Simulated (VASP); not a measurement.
```yaml
crystal:
  lattice:
    - [2.84941, 1.64511, 2.33721]
    - [-2.84941, 1.64511, 2.33721]
    - [0.00000, -3.29022, 2.33721]
  atoms:
    - { symbol: Ba, position: [0.00036, 0.00036, 0.00036] }
    - { symbol: Ti, position: [0.51367, 0.51367, 0.51367] }
    - { symbol: O, position: [0.48889, 0.97928, 0.48889] }
    - { symbol: O, position: [0.48889, 0.48889, 0.97928] }
    - { symbol: O, position: [0.97928, 0.48889, 0.48889] }
```

Method: r2SCAN meta-GGA, VASP's PBE PAW potentials (set 64) (plane waves; VASP). Numerical set-up: 520 eV cut-off, 7×7×7 Γ-centred mesh, Gaussian smearing of 0.010 eV, potentials Ba_sv Ti_sv O.

Q: Give the direction-averaged independent-particle dielectric function (no local fields, no excitons; a broadening of 0.1 eV leaves a tail below the gap, and fine structure carries the noise of the k-mesh).

A: 
```
ħω (eV)    ε₁    ε₂
-------  ----  ----
0.00     5.47  0.00
0.30     5.48  0.00
0.70     5.53  0.00
1.10     5.62  0.00
1.50     5.77  0.00
1.90     6.00  0.00
2.30     6.33  0.00
2.70     6.87  0.00
3.10     7.90  0.04
3.50     9.25  2.31
3.90     8.50  4.68
4.30     8.03  7.31
4.70     3.82  9.97
5.10     1.55  5.03
5.50     2.88  3.94
5.90     2.49  2.83
6.30     2.98  4.26
6.70     3.91  3.44
7.10     3.26  2.77
7.50     3.33  3.16
7.90     2.27  5.44
8.30     2.57  3.02
8.70     2.05  2.70
9.10     2.81  4.81
```
ε₂ peaks at 4.6 eV (height 11.2), 5.8 eV (height 4.8), 6.9 eV (height 5.0), 7.9 eV (height 5.4), 8.5 eV (height 5.6); ε₁(0) averages 5.47, so the electronic refractive index below the gap tends to √5.47 = 2.34.

The structure comes from a computed database's BaTiO3 entry (R3m); how it stands against other phases isn't given here. It was relaxed first.
